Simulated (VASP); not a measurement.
Computed with PBE GGA, VASP's PBE PAW potentials (set 64) (plane waves; VASP 6.6.1).

VASP ran on this input.

### POSCAR
```
InSb(110) slab
1
    6.6338609306     0.0000000000     0.0000000000
    0.0000000000     4.6908481088    -0.0000000000
   -0.0000000000    -0.0000000000    24.7378557791
In Sb
4 4
Direct
  0.0000000000   0.0000000000   0.6422170000
  0.5000000000   0.5000000000   0.5474060000
  0.0000000000   0.0000000000   0.4525940000
  0.5000000000   0.5000000000   0.3577830000
  0.2500000000   0.0000000000   0.5474060000
  0.7500000000   0.5000000000   0.6422170000
  0.2500000000   0.0000000000   0.3577830000
  0.7500000000   0.5000000000   0.4525940000
```

INCAR:
```
! general
SYSTEM  = InSb(110) slab
PREC    = Normal
ENCUT   = 400
LREAL   = F
LASPH   = T

! electronic loop
EDIFF   = 1E-5
NELM    = 100
NELMIN  = 4
ALGO    = Normal
LMAXMIX = 4

! smearing
ISMEAR  = 0
SIGMA   = 0.05

! functional
GGA     = PE

! ions
IBRION  = 2
NSW     = 50
ISIF    = 2
EDIFFG  = -0.03

! output
LWAVE   = T
LCHARG  = F

! other
LDIPOL  = T
IDIPOL  = 3
DIPOL   = 0.5 0.5 0.5
```

### KPOINTS
```
Automatic mesh
0
Gamma
3 4 1
0 0 0
```

POTCAR, in this order: In_d Sb (PBE.64 set). Program: vasp_std.

What VASP printed:

### OSZICAR
```
...
  11 F= -.26324073E+02 E0= -.26324073E+02  d E =-.168862E-01
       N       E                     dE             d eps       ncg     rms          rms(c)
DAV:   1    -0.263167691425E+02    0.72989E-02   -0.34474E+00   542   0.688E+00    0.546E-01
DAV:   2    -0.263269249957E+02   -0.10156E-01   -0.10803E-01   712   0.203E+00    0.190E-01
DAV:   3    -0.263268668689E+02    0.58127E-04   -0.18864E-03   703   0.413E-01    0.149E-01
DAV:   4    -0.263268390973E+02    0.27772E-04   -0.22134E-04   704   0.122E-01    0.990E-02
DAV:   5    -0.263268394796E+02   -0.38237E-06   -0.21151E-05   372   0.395E-02
  12 F= -.26326839E+02 E0= -.26326839E+02  d E =-.196525E-01
       N       E                     dE             d eps       ncg     rms          rms(c)
DAV:   1    -0.263215428444E+02    0.52963E-02   -0.54231E+00   525   0.975E+00    0.664E-01
DAV:   2    -0.263368779381E+02   -0.15335E-01   -0.16453E-01   776   0.280E+00    0.216E-01
DAV:   3    -0.263366967779E+02    0.18116E-03   -0.25659E-03   636   0.434E-01    0.174E-01
DAV:   4    -0.263366643414E+02    0.32437E-04   -0.31358E-04   752   0.135E-01    0.129E-01
DAV:   5    -0.263366636255E+02    0.71585E-06   -0.12851E-05   302   0.337E-02
  13 F= -.26336664E+02 E0= -.26336664E+02  d E =-.982415E-02
       N       E                     dE             d eps       ncg     rms          rms(c)
DAV:   1    -0.263225496286E+02    0.14115E-01   -0.67654E+00   528   0.109E+01    0.764E-01
DAV:   2    -0.263420961355E+02   -0.19547E-01   -0.20998E-01   784   0.316E+00    0.246E-01
DAV:   3    -0.263418484769E+02    0.24766E-03   -0.31455E-03   636   0.490E-01    0.195E-01
DAV:   4    -0.263418036591E+02    0.44818E-04   -0.40078E-04   704   0.156E-01    0.139E-01
DAV:   5    -0.263418040560E+02   -0.39690E-06   -0.21348E-05   329   0.428E-02
  14 F= -.26341804E+02 E0= -.26341804E+02  d E =-.149646E-01
       N       E                     dE             d eps       ncg     rms          rms(c)
DAV:   1    -0.263410596087E+02    0.74405E-03   -0.48201E-01   531   0.288E+00    0.174E-01
DAV:   2    -0.263421127283E+02   -0.10531E-02   -0.10739E-02   760   0.622E-01    0.406E-02
DAV:   3    -0.263421287424E+02   -0.16014E-04   -0.18338E-04   601   0.782E-02    0.413E-02
DAV:   4    -0.263421328044E+02   -0.40620E-05   -0.10620E-05   294   0.218E-02
  15 F= -.26342133E+02 E0= -.26342133E+02  d E =-.152933E-01
       N       E                     dE             d eps       ncg     rms          rms(c)
DAV:   1    -0.263285899056E+02    0.13539E-01   -0.72840E+00   522   0.112E+01    0.800E-01
DAV:   2    -0.263500860873E+02   -0.21496E-01   -0.23255E-01   752   0.327E+00    0.267E-01
DAV:   3    -0.263498127897E+02    0.27330E-03   -0.35580E-03   647   0.571E-01    0.217E-01
DAV:   4    -0.263497732935E+02    0.39496E-04   -0.46318E-04   728   0.168E-01    0.168E-01
DAV:   5    -0.263497811369E+02   -0.78434E-05   -0.18480E-05   327   0.410E-02
  16 F= -.26349781E+02 E0= -.26349781E+02  d E =-.764833E-02
       N       E                     dE             d eps       ncg     rms          rms(c)
DAV:   1    -0.263460387331E+02    0.37346E-02   -0.23916E+00   522   0.639E+00    0.406E-01
DAV:   2    -0.263516543932E+02   -0.56157E-02   -0.58560E-02   720   0.148E+00    0.971E-02
DAV:   3    -0.263517249878E+02   -0.70595E-04   -0.13498E-03   777   0.270E-01    0.107E-01
DAV:   4    -0.263517314449E+02   -0.64571E-05   -0.58084E-05   584   0.565E-02
  17 F= -.26351731E+02 E0= -.26351731E+02  d E =-.959864E-02
       N       E                     dE             d eps       ncg     rms          rms(c)
DAV:   1    -0.263509582286E+02    0.76676E-03   -0.48369E-01   522   0.287E+00    0.153E-01
DAV:   2    -0.263520257314E+02   -0.10675E-02   -0.10852E-02   704   0.605E-01    0.515E-02
DAV:   3    -0.263520484097E+02   -0.22678E-04   -0.25461E-04   729   0.100E-01    0.560E-02
DAV:   4    -0.263520526439E+02   -0.42342E-05   -0.77082E-06   300   0.249E-02
  18 F= -.26352053E+02 E0= -.26352053E+02  d E =-.991984E-02
       N       E                     dE             d eps       ncg     rms          rms(c)
DAV:   1    -0.263420231185E+02    0.10025E-01   -0.44108E+00   610   0.840E+00    0.609E-01
DAV:   2    -0.263539391626E+02   -0.11916E-01   -0.12731E-01   733   0.250E+00    0.200E-01
DAV:   3    -0.263538213223E+02    0.11784E-03   -0.19827E-03   682   0.429E-01    0.163E-01
DAV:   4    -0.263537988506E+02    0.22472E-04   -0.28818E-04   693   0.146E-01    0.112E-01
DAV:   5    -0.263538031487E+02   -0.42981E-05   -0.13198E-05   291   0.324E-02
  19 F= -.26353803E+02 E0= -.26353803E+02  d E =-.175050E-02
       N       E                     dE             d eps       ncg     rms          rms(c)
DAV:   1    -0.263536834657E+02    0.11538E-03   -0.58625E-02   590   0.964E-01    0.558E-02
DAV:   2    -0.263538251180E+02   -0.14165E-03   -0.14665E-03   744   0.268E-01    0.255E-02
DAV:   3    -0.263538235068E+02    0.16111E-05   -0.20536E-05   327   0.453E-02    0.210E-02
DAV:   4    -0.263538232085E+02    0.29835E-06   -0.51512E-06   270   0.188E-02
  20 F= -.26353823E+02 E0= -.26353823E+02  d E =-.177056E-02
       N       E                     dE             d eps       ncg     rms          rms(c)
DAV:   1    -0.263538079681E+02    0.15539E-04   -0.87901E-03   593   0.373E-01    0.255E-02
DAV:   2    -0.263538253716E+02   -0.17404E-04   -0.17756E-04   567   0.817E-02    0.433E-03
DAV:   3    -0.263538259127E+02   -0.54102E-06   -0.28651E-06   264   0.125E-02    0.344E-03
DAV:   4    -0.263538260779E+02   -0.16521E-06   -0.89966E-07   264   0.885E-03
  21 F= -.26353826E+02 E0= -.26353826E+02  d E =-.177343E-02
       N       E                     dE             d eps       ncg     rms          rms(c)
DAV:   1    -0.263523449935E+02    0.14809E-02   -0.10424E+00   539   0.420E+00    0.249E-01
DAV:   2    -0.263547191553E+02   -0.23742E-02   -0.24755E-02   800   0.102E+00    0.781E-02
DAV:   3    -0.263547297831E+02   -0.10628E-04   -0.41146E-04   764   0.151E-01    0.752E-02
DAV:   4    -0.263547289687E+02    0.81441E-06   -0.95827E-06   297   0.260E-02
  22 F= -.26354729E+02 E0= -.26354729E+02  d E =-.902891E-03
       N       E                     dE             d eps       ncg     rms          rms(c)
DAV:   1    -0.263545115068E+02    0.21828E-03   -0.21580E-01   539   0.190E+00    0.105E-01
DAV:   2    -0.263549548502E+02   -0.44334E-03   -0.44979E-03   800   0.394E-01    0.307E-02
DAV:   3    -0.263549611893E+02   -0.63392E-05   -0.64683E-05   505   0.483E-02    0.314E-02
DAV:   4    -0.263549620611E+02   -0.87176E-06   -0.34149E-06   285   0.167E-02
  23 F= -.26354962E+02 E0= -.26354962E+02  d E =-.113598E-02
       N       E                     dE             d eps       ncg     rms          rms(c)
DAV:   1    -0.263531355767E+02    0.18256E-02   -0.86083E-01   539   0.381E+00    0.226E-01
DAV:   2    -0.263550691911E+02   -0.19336E-02   -0.20094E-02   808   0.909E-01    0.683E-02
DAV:   3    -0.263550806417E+02   -0.11451E-04   -0.33246E-04   756   0.132E-01    0.668E-02
DAV:   4    -0.263550806633E+02   -0.21610E-07   -0.73268E-06   297   0.218E-02
  24 F= -.26355081E+02 E0= -.26355081E+02  d E =-.125459E-02
       N       E                     dE             d eps       ncg     rms          rms(c)
DAV:   1    -0.263536642609E+02    0.14164E-02   -0.78736E-01   525   0.373E+00    0.218E-01
DAV:   2    -0.263555293298E+02   -0.18651E-02   -0.19486E-02   792   0.874E-01    0.640E-02
DAV:   3    -0.263555406580E+02   -0.11328E-04   -0.32248E-04   775   0.129E-01    0.618E-02
DAV:   4    -0.263555403952E+02    0.26282E-06   -0.12385E-05   312   0.268E-02
  25 F= -.26355540E+02 E0= -.26355540E+02  d E =-.459732E-03
```

OUTCAR:
```
------------------------ aborting loop because EDIFF is reached ----------------------------------------
  FORCE on cell =-STRESS in cart. coord.  units (eV):
  Direction    XX          YY          ZZ          XY          YZ          ZX
  --------------------------------------------------------------------------------------
  Total       -1.0871446     -1.3945738      0.0010221      0.0000000      0.0000000      0.0000000
  in kB       -2.2626539     -2.9025006      0.0021273      0.0000000      0.0000000      0.0000000
  external PRESSURE =      -1.7210091 kB  Pullay stress =       0.0000000 kB
  volume of cell :      769.80
      direct lattice vectors                 reciprocal lattice vectors
     6.633860931  0.000000000  0.000000000     0.150741779  0.000000000  0.000000000
     0.000000000  4.690848109  0.000000000     0.000000000  0.213181066  0.000000000
     0.000000000  0.000000000 24.737855779     0.000000000  0.000000000  0.040423875
 POSITION                                       TOTAL-FORCE (eV/Angst)
 -----------------------------------------------------------------------------------
      6.30146      0.00000     15.29263         0.018589      0.000000      0.006522
      3.50642      2.34542     13.69829        -0.010813      0.000000      0.000930
      0.18949      0.00000     11.03956        -0.010813      0.000000     -0.000930
      2.98453      2.34542      9.44522         0.018589      0.000000     -0.006522
      1.83484      0.00000     13.44569        -0.009997      0.000000      0.002436
      4.94193      2.34542     16.19584         0.002220      0.000000     -0.001303
      1.62500      0.00000      8.54202         0.002220      0.000000      0.001303
      5.15177      2.34542     11.29217        -0.009997      0.000000     -0.002436
 -----------------------------------------------------------------------------------
    total drift:                                0.021095      0.000000     -0.000104
  FREE ENERGIE OF THE ION-ELECTRON SYSTEM (eV)
  ---------------------------------------------------
  free  energy   TOTEN  =       -26.3555403952 eV

  energy  without entropy=      -26.3555403952  energy(sigma->0) =      -26.35554040

 reached required accuracy - stopping structural energy minimisation
```
(Selected blocks of OUTCAR.)

**CONTCAR**
```
InSb(110) slab
   1.00000000000000
     6.6338609306000000    0.0000000000000000    0.0000000000000000
     0.0000000000000000    4.6908481088000000    0.0000000000000000
     0.0000000000000000    0.0000000000000000   24.7378557790999984
  In              Sb
     4     4
Direct
     0.9498937886604684    0.0000000000000000    0.6181875659071514
     0.5285645176601118    0.5000000000000000    0.5537380442270147
     0.0285645176601116    0.0000000000000000    0.4462619557729856
     0.4498937886604685    0.5000000000000000    0.3818124340928484
     0.2765863623509731    0.0000000000000000    0.5435268356621428
     0.7449553313284469    0.5000000000000000    0.6546985625977417
     0.2449553313284470    0.0000000000000000    0.3453014374022580
     0.7765863623509728    0.5000000000000000    0.4564731643378570
```

The cell is a thin slab with vacuum, built from InSb (zinc blende): (110) face.
